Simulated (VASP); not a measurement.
# PdW3N (Pm-3m) in VASP: single point with PBEsol

Aim: the single point of PdW3N with PBEsol.

Program: VASP 6.6.1. These are calculated values, not measurements. Logs are shortened: lines on timing, memory, paths and dates and some standing lists are left out, and cuts for length are marked.

### Step 1. The cell of the first run

The structure is cubic, space group Pm-3m (No. 221). The conventional cell has a = 4.071 Å, b = 4.071 Å, c = 4.071 Å, α = 90.00°, β = 90.00°, γ = 90.00°. Pd (site symmetry m-3m) has 12 W at 2.88 Å and 8 N at 3.53 Å within 3.8 Å. N (site symmetry m-3m) has 6 W at 2.04 Å within 2.7 Å. W (site symmetry 4/mmm) has 2 N at 2.04 Å within 2.7 Å.

### Step 2. Single point, PBEsol

The input, INCAR:

```
PREC     = Accurate       # precision mode
ENCUT    = 700            # plane-wave cutoff, eV
EDIFF    = 1E-6           # SCF threshold, eV
ISMEAR   = 0              # smearing method
SIGMA    = 0.05           # smearing width, eV
LREAL    = F              # projectors in reciprocal space
LASPH    = T              # aspherical terms in the spheres
NELM     = 120            # most SCF steps
ALGO     = Normal         # electronic algorithm
ISIF     = 2              # what is computed and relaxed
LWAVE    = F              # write WAVECAR
LCHARG   = F              # write CHGCAR
GGA      = PS             # functional
NBANDS   = 40             # bands
GGA_COMPAT= F
```

The input, KPOINTS:

```
Automatic mesh
0
Gamma
  6 6 6
```

The input, POSCAR:

```
PdW3N
1.0
    4.0710475775      0.0000000000      0.0000000000
    0.0000000000      4.0710475775      0.0000000000
    0.0000000000      0.0000000000      4.0710475775
Pd N W
1 1 3
Direct
    0.0000000000      0.0000000000      0.0000000000
    0.5000000000      0.5000000000      0.5000000000
    0.5000000000      0.5000000000      0.0000000000
    0.0000000000      0.5000000000      0.5000000000
    0.5000000000      0.0000000000      0.5000000000
```

Potentials or basis: VASP PAW PBE potentials, release 64 (Pd_sv_GW, N, W_sv).

Run with:

```sh
$ cat potpaw_PBE.64/Pd_sv_GW/POTCAR potpaw_PBE.64/N/POTCAR potpaw_PBE.64/W_sv/POTCAR > POTCAR
$ mpirun -np 1 vasp_std > vasp.out
```

OUTCAR:

```text
PREC = Accurate
   ENCUT = 700
   EDIFF = 1E-6
   ISMEAR = 0
   LREAL = F
   LASPH = T
   NELM = 120
   ISIF = 2
   GGA = PS

 ion  position               nearest neighbor table
   1  0.000  0.000  0.000-   3 2.88   4 2.88   5 2.88   4 2.88   5 2.88   3 2.88   4 2.88   4 2.88
                             3 2.88   5 2.88   5 2.88   3 2.88
   2  0.500  0.500  0.500-   3 2.04   4 2.04   5 2.04   3 2.04   5 2.04   4 2.04
   3  0.500  0.500  0.000-   2 2.04   2 2.04   4 2.88   5 2.88   1 2.88   4 2.88   5 2.88   1 2.88
                             5 2.88   5 2.88   1 2.88   4 2.88   4 2.88   1 2.88
   4  0.000  0.500  0.500-   2 2.04   2 2.04   3 2.88   5 2.88   1 2.88   3 2.88   1 2.88   5 2.88
                             1 2.88   1 2.88   3 2.88   5 2.88   3 2.88   5 2.88
   5  0.500  0.000  0.500-   2 2.04   2 2.04   3 2.88   4 2.88   1 2.88   3 2.88   1 2.88   3 2.88
                             4 2.88   3 2.88   1 2.88   4 2.88   1 2.88   4 2.88

  LATTYP: Found a simple cubic cell.
 ALAT       =     4.0710475775

  Lattice vectors:

 A1 = (   4.0710475775,   0.0000000000,   0.0000000000)
 A2 = (   0.0000000000,   4.0710475775,   0.0000000000)
 A3 = (   0.0000000000,   0.0000000000,   4.0710475775)

Analysis of symmetry for initial positions (statically):
=====================================================================
 Subroutine PRICEL returns:
 Original cell was already a primitive cell.

 Routine SETGRP: Setting up the symmetry group for a
 simple cubic supercell.

 Subroutine GETGRP returns: Found 48 space group operations
 (whereof 48 operations were pure point group operations)
 out of a pool of 48 trial point group operations.

The static configuration has the point symmetry O_h .

Analysis of symmetry for dynamics (positions and initial velocities):
=====================================================================
 Subroutine PRICEL returns:
 Original cell was already a primitive cell.

 Routine SETGRP: Setting up the symmetry group for a
 simple cubic supercell.

 Subroutine GETGRP returns: Found 48 space group operations
 (whereof 48 operations were pure point group operations)
 out of a pool of 48 trial point group operations.

The dynamic configuration has the point symmetry O_h .

 Subroutine INISYM returns: Found 48 space group operations
 (whereof 48 operations are pure point group operations),
 and found     1 'primitive' translations

----------------------------------------------------------------------------------------

                                     Primitive cell

  volume of cell :      67.4712

  direct lattice vectors                    reciprocal lattice vectors
     4.071047577  0.000000000  0.000000000     0.245637021  0.000000000  0.000000000
     0.000000000  4.071047577  0.000000000     0.000000000  0.245637021  0.000000000
     0.000000000  0.000000000  4.071047577     0.000000000  0.000000000  0.245637021

  length of vectors
     4.071047577  4.071047577  4.071047577     0.245637021  0.245637021  0.245637021

  position of ions in fractional coordinates (direct lattice)
     0.000000000  0.000000000  0.000000000
     0.500000000  0.500000000  0.500000000
     0.500000000  0.500000000  0.000000000
     0.000000000  0.500000000  0.500000000
     0.500000000  0.000000000  0.500000000

  ion indices of the primitive-cell ions
   primitive index   ion index
                 1           1
                 2           2
                 3           3
                 4           4
                 5           5

----------------------------------------------------------------------------------------

 KPOINTS: Automatic mesh

Automatic generation of k-mesh.
 Grid dimensions read from file:
 generate k-points for:    6    6    6

 Generating k-lattice:

  Cartesian coordinates                     Fractional coordinates (reciprocal lattice)
     0.040939504  0.000000000  0.000000000     0.166666667  0.000000000  0.000000000
     0.000000000  0.040939504  0.000000000     0.000000000  0.166666667  0.000000000
     0.000000000  0.000000000  0.040939504     0.000000000  0.000000000  0.166666667

  Length of vectors
     0.040939504  0.040939504  0.040939504

  Shift w.r.t. Gamma in fractional coordinates (k-lattice)
     0.000000000  0.000000000  0.000000000

 Subroutine IBZKPT returns following result:
 ===========================================

 Found     20 irreducible k-points:

 Following reciprocal coordinates:
            Coordinates               Weight
  0.000000  0.000000  0.000000      1.000000
  0.166667  0.000000  0.000000      6.000000
  0.333333  0.000000  0.000000      6.000000
  0.500000  0.000000  0.000000      3.000000
  0.166667  0.166667  0.000000     12.000000
  0.333333  0.166667  0.000000     24.000000
[... 12 lines left out ...]
  0.500000  0.500000  0.333333      6.000000
  0.500000  0.500000  0.500000      1.000000
   k-points           NKPTS =     20   k-points in BZ     NKDIM =     20   number of bands    NBANDS=     40
   number of dos      NEDOS =    301   number of ions     NIONS =      5
   total plane-waves  NPLWV =  46656
   dimension x,y,z NGX =    36 NGY =   36 NGZ =   36
   dimension x,y,z NGXF=    72 NGYF=   72 NGZF=   72
   ions per type =               1   1   3
   NGX,Y,Z   is equivalent  to a cutoff of  14.70, 14.70, 14.70 a.u.
   NGXF,Y,Z  is equivalent  to a cutoff of  29.40, 29.40, 29.40 a.u.
 SYSTEM =  unknown system
   PREC   = accura    normal or accurate (medium, high low for compatibility)
   ISTART =      0    job   : 0-new  1-cont  2-samecut
   ICHARG =      2    charge: 1-file 2-atom 10-const
   ISPIN  =      1    spin polarized calculation?
   LNONCOLLINEAR =      F non collinear calculations
   LSORBIT =      F    spin-orbit coupling
   LASPH  =      T    aspherical Exc in radial PAW
   ENCUT  =  700.0 eV  51.45 Ry    7.17 a.u.   8.78  8.78  8.78*2*pi/ulx,y,z
   NELM   =    120;   NELMIN=  2; NELMDL= -5     # of ELM steps
   EDIFF  = 0.1E-05   stopping-criterion for ELM
   LREAL  =      F    real-space projection
[... 7 lines left out ...]
   TEBEG  =    0.0;   TEEND  =   0.0 temperature during run
   PSTRESS=    0.0 pullay stress
   NELECT =      65.0000    total number of electrons
   NUPDOWN=      -1.0000    fix difference up-down
   EMIN   =  10.00;   EMAX   =-10.00  energy-range for DOS
   EFERMI =   0.00;   METHOD = LEGACY
   ISMEAR =     0;   SIGMA  =   0.05  broadening in eV -4-tet -1-fermi 0-gaus
   EFERMI_NEDOS =   21; number of points for ismear=-14 and -15
   IALGO  =     38    algorithm
   IMIX   =      4    mixing-type and parameters
     AMIX     =   0.40;   BMIX     =  1.00
     AMIX_MAG =   1.60;   BMIX_MAG =  1.00
  volume/ion in A,a.u.               =      13.49        91.06
  Fermi-wavevector in a.u.,A,eV,Ry     =   1.616863  3.055427 35.568956  2.614245
  Thomas-Fermi vector in A             =   2.711380
   LORBIT       =      0    0 simple, 1 ext, 2 COOP (PROOUT), +10 PAW based schemes
   GGA     = PS    functional components
   LHFCALC =     F    Hartree Fock is set to
   AEXX    =    0.0000 exact exchange contribution
   IVDW    =     0    specifies the selected vdW correction
   LEPSILON=     F    determine dielectric tensor
   LRPA    =     F    only Hartree local field effects (RPA)
 non-spin polarized calculation
 Gauss-broadening in eV      SIGMA  =   0.05
  energy-cutoff  :      700.00
  volume of cell :       67.47
 maximum number of plane-waves:      2897
 NGX is ok and might be reduce to    36
   NGX = 17   NGY = 17   NGZ = 17

 number of electron      65.0000005 magnetization

 Free energy of the ion-electron system (eV)
  ---------------------------------------------------
  ext. energy  EPLUGINS =         0.00000000
  ---------------------------------------------------
  free energy    TOTEN  =       -54.77295927 eV

  energy without entropy =      -54.76875343  energy(sigma->0) =      -54.77085635

 E-fermi :  10.8521     XC(G=0): -13.7705

 val. band max:       10.8333083896   @ k =   0.5000   0.3333   0.3333
 cond. band min:      10.8901553426   @ k =   0.3333   0.1667   0.0000
 fundamental gap:      0.0568469530
 Fermi energy:        10.8521121273

 k-point     1 :       0.0000    0.0000    0.0000
  band No.  band energies     occupation
      1     -74.2250      2.00000
      2     -63.4685      2.00000
      3     -63.3674      2.00000
      4     -63.3674      2.00000
      5     -39.9452      2.00000
      6     -39.9452      2.00000
[... 32 lines left out ...]
     39      14.4672      0.00000
     40      15.1950      0.00000

 k-point     2 :       0.1667    0.0000    0.0000
  band No.  band energies     occupation
      1     -74.2250      2.00000
      2     -63.4626      2.00000
      3     -63.3733      2.00000
      4     -63.3674      2.00000
      5     -39.9452      2.00000
      6     -39.9450      2.00000
[... 32 lines left out ...]
     39      14.5799      0.00000
     40      14.9541      0.00000

 k-point     3 :       0.3333    0.0000    0.0000
  band No.  band energies     occupation
      1     -74.2249      2.00000
      2     -63.4473      2.00000
      3     -63.3887      2.00000
      4     -63.3673      2.00000
      5     -39.9453      2.00000
      6     -39.9448      2.00000
[... 32 lines left out ...]
     39      13.4166      0.00000
     40      15.6834      0.00000

 k-point     4 :       0.5000    0.0000    0.0000
  band No.  band energies     occupation
      1     -74.2249      2.00000
      2     -63.4350      2.00000
      3     -63.4010      2.00000
      4     -63.3672      2.00000
      5     -39.9454      2.00000
      6     -39.9446      2.00000
[... 32 lines left out ...]
     39      12.7779      0.00000
     40      15.6034      0.00000
[... 600 lines left out ...]
     39      14.6818      0.00000
     40      15.9624      0.00000

 k-point    19 :       0.5000    0.5000    0.3333
  band No.  band energies     occupation
      1     -74.2248      2.00000
      2     -63.4008      2.00000
      3     -63.4008      2.00000
      4     -63.4008      2.00000
      5     -39.9470      2.00000
      6     -39.9470      2.00000
[... 32 lines left out ...]
     39      15.2530      0.00000
     40      15.2538      0.00000

 k-point    20 :       0.5000    0.5000    0.5000
  band No.  band energies     occupation
      1     -74.2248      2.00000
      2     -63.4007      2.00000
      3     -63.4007      2.00000
      4     -63.4007      2.00000
      5     -39.9472      2.00000
      6     -39.9472      2.00000
[... 32 lines left out ...]
     39      14.9712      0.00000
     40      14.9712      0.00000

------------------------ aborting loop because EDIFF is reached ----------------------------------------

  FORCE on cell =-STRESS in cart. coord.  units (eV):
  Direction    XX          YY          ZZ          XY          YZ          ZX
  --------------------------------------------------------------------------------------
  -------------------------------------------------------------------------------------
  Total        0.4463279      0.4463279      0.4463279     -0.0000000     -0.0000000      0.0000000
  in kB       10.5985401     10.5985401     10.5985401     -0.0000000     -0.0000000      0.0000000
  external PRESSURE =      10.5985401 kB  Pullay stress =       0.0000000 kB

 VOLUME and BASIS-vectors are now :
 -----------------------------------------------------------------------------
  energy-cutoff  :      700.00
  volume of cell :       67.47
      direct lattice vectors                 reciprocal lattice vectors
     4.071047577  0.000000000  0.000000000     0.245637021  0.000000000  0.000000000
     0.000000000  4.071047577  0.000000000     0.000000000  0.245637021  0.000000000
     0.000000000  0.000000000  4.071047577     0.000000000  0.000000000  0.245637021

 POSITION                                       TOTAL-FORCE (eV/Angst)
 -----------------------------------------------------------------------------------
      0.00000      0.00000      0.00000         0.000000      0.000000      0.000000
      2.03552      2.03552      2.03552         0.000000      0.000000      0.000000
      2.03552      2.03552      0.00000         0.000000      0.000000      0.000000
      0.00000      2.03552      2.03552         0.000000      0.000000      0.000000
      2.03552      0.00000      2.03552         0.000000      0.000000      0.000000
 -----------------------------------------------------------------------------------
    total drift:                                0.000000      0.000000      0.000000

  FREE ENERGIE OF THE ION-ELECTRON SYSTEM (eV)
  ---------------------------------------------------
  free  energy   TOTEN  =       -54.7729592723 eV

  energy  without entropy=      -54.7687534295  energy(sigma->0) =      -54.77085635
```

Run time: 52 s. Hardware: 1 thread of Intel Xeon Platinum 8488C (Sapphire Rapids), shared host; peak memory 0.27 GiB.

What came out:

```yaml
Free_energy: -54.7730 eV
Pressure: 1.1 GPa
Band_gap_on_the_k_mesh: zero (an odd number of electrons rules out a gap without spin polarisation)
```

Caveat: the PAW data sets were made with another functional, which shifts forces and pressure a little; spin-orbit coupling is left out, which moves the levels of the heavy elements.

The gap in the log of VASP goes by the Fermi energy; the results here count the filled bands.